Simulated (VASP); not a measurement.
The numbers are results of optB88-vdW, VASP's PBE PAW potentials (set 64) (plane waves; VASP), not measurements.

VASP input:

POSCAR:
```
IrO2
1
    4.5298852612     0.0000000000     0.0000000000
    0.0000000000     4.5298852612     0.0000000000
    0.0000000000     0.0000000000     3.2004363708
Ir O
2 4
Direct
  0.0000000000   0.0000000000   0.0000000000
  0.5000000000   0.5000000000   0.5000000000
  0.3086836216   0.3086836216   0.0000000000
  0.8086836216   0.1913163784   0.5000000000
  0.1913163784   0.8086836216   0.5000000000
  0.6913163784   0.6913163784   0.0000000000
```

File KPOINTS:
```
Automatic
0
Gamma
 8 8 11
0 0 0
```

**INCAR**
```
! general
SYSTEM  =IrO2
PREC    =Accurate
ENCUT   =520   ! plane-wave cut-off (eV)
LREAL   =.False.   ! projection in real space or not
LASPH   =.True.   ! aspherical one-centre terms

! electronic loop
EDIFF   =1E-7   ! SCF stop (eV)
NELM    =100
ALGO    =Normal
LMAXMIX =6

! smearing
ISMEAR  =-5

! functional
GGA     =BO
LUSE_VDW=.True.
AGGAC   =0.0
PARAM1  =0.1833333333
PARAM2  =0.22

! ions
ISIF    =2   ! forces and stress, cell fixed

! output
LWAVE   =.False.
LCHARG  =.True.
LORBIT  =11   ! lm-projected
NEDOS   =601   ! DOS grid

! other
LEFG    =.True.
```

POTCAR, in this order: Ir O (PBE.64 set). Program: vasp_std.

Output

OSZICAR:
```
       N       E                     dE             d eps       ncg     rms          rms(c)
DAV:   1     0.490721133994E+03    0.49072E+03   -0.21555E+04  4500   0.167E+03
DAV:   2     0.229878919606E+02   -0.46773E+03   -0.45838E+03  4602   0.478E+02
DAV:   3    -0.371406404093E+02   -0.60129E+02   -0.58861E+02  6752   0.163E+02
DAV:   4    -0.395345604831E+02   -0.23939E+01   -0.23591E+01  5518   0.317E+01
DAV:   5    -0.396060683794E+02   -0.71508E-01   -0.71293E-01  6092   0.570E+00    0.468E+01
DAV:   6    -0.318965931260E+02    0.77095E+01   -0.59469E+01  6751   0.665E+01    0.226E+01
DAV:   7    -0.309990644184E+02    0.89753E+00   -0.76068E+00  6855   0.328E+01    0.143E+01
DAV:   8    -0.308921328690E+02    0.10693E+00   -0.72250E-01  7100   0.938E+00    0.124E+00
DAV:   9    -0.308885636225E+02    0.35692E-02   -0.31349E-02  5569   0.140E+00    0.556E-01
DAV:  10    -0.308862565171E+02    0.23071E-02   -0.77932E-03  6760   0.108E+00    0.135E-01
DAV:  11    -0.308861545114E+02    0.10201E-03   -0.12476E-03  5421   0.245E-01    0.446E-02
DAV:  12    -0.308861565072E+02   -0.19958E-05   -0.57939E-05  6351   0.104E-01    0.290E-02
DAV:  13    -0.308861556671E+02    0.84013E-06   -0.15677E-05  5533   0.322E-02    0.387E-03
DAV:  14    -0.308861555020E+02    0.16511E-06   -0.35397E-07  5282   0.455E-03    0.224E-03
DAV:  15    -0.308861555184E+02   -0.16495E-07   -0.88893E-08  3275   0.421E-03
   1 F= -.30886156E+02 E0= -.30886156E+02  d E =0.000000E+00
```

File OUTCAR:
```
------------------------ aborting loop because EDIFF is reached ----------------------------------------
  FORCE on cell =-STRESS in cart. coord.  units (eV):
  Direction    XX          YY          ZZ          XY          YZ          ZX
  --------------------------------------------------------------------------------------
  Total        0.1114789      0.1114789      0.0972609     -0.0000000      0.0000000      0.0000000
  in kB        2.7196909      2.7196909      2.3728230     -0.0000000      0.0000000      0.0000000
  external PRESSURE =       2.6040683 kB  Pullay stress =       0.0000000 kB
  volume of cell :       65.67
      direct lattice vectors                 reciprocal lattice vectors
     4.529885261  0.000000000  0.000000000     0.220756143  0.000000000  0.000000000
     0.000000000  4.529885261  0.000000000     0.000000000  0.220756143  0.000000000
     0.000000000  0.000000000  3.200436371     0.000000000  0.000000000  0.312457391
  FREE ENERGIE OF THE ION-ELECTRON SYSTEM (eV)
  ---------------------------------------------------
  free  energy   TOTEN  =       -30.8861555184 eV

  energy  without entropy=      -30.8861555184  energy(sigma->0) =      -30.88615552

 total charge

# of ion       s       p       d       tot
------------------------------------------
    1        0.598   0.779   6.821   8.198
    2        0.598   0.779   6.821   8.198
    3        1.547   3.447   0.000   4.995
    4        1.547   3.447   0.000   4.995
    5        1.547   3.447   0.000   4.995
    6        1.547   3.447   0.000   4.995
--------------------------------------------------
tot          7.386  15.347  13.643  36.376

 Electric field gradients after diagonalization (V/A^2)
 (convention: |V_zz| > |V_xx| > |V_yy|)
----------------------------------------------------------------------
 ion       V_xx      V_yy      V_zz     asymmetry (V_yy - V_xx)/ V_zz
----------------------------------------------------------------------
   1    -174.996   -19.162   194.158       0.803
   2    -174.996   -19.162   194.158       0.803
   3      56.191    42.142   -98.333       0.143
   4      56.191    42.142   -98.333       0.143
   5      56.191    42.142   -98.333       0.143
   6      56.191    42.142   -98.333       0.143
```
(Selected blocks of OUTCAR.)

For a metal the tetrahedron method with Blöchl corrections gives inexact stress and forces.

The compound is IrO2 in the rutile structure. It was relaxed first.
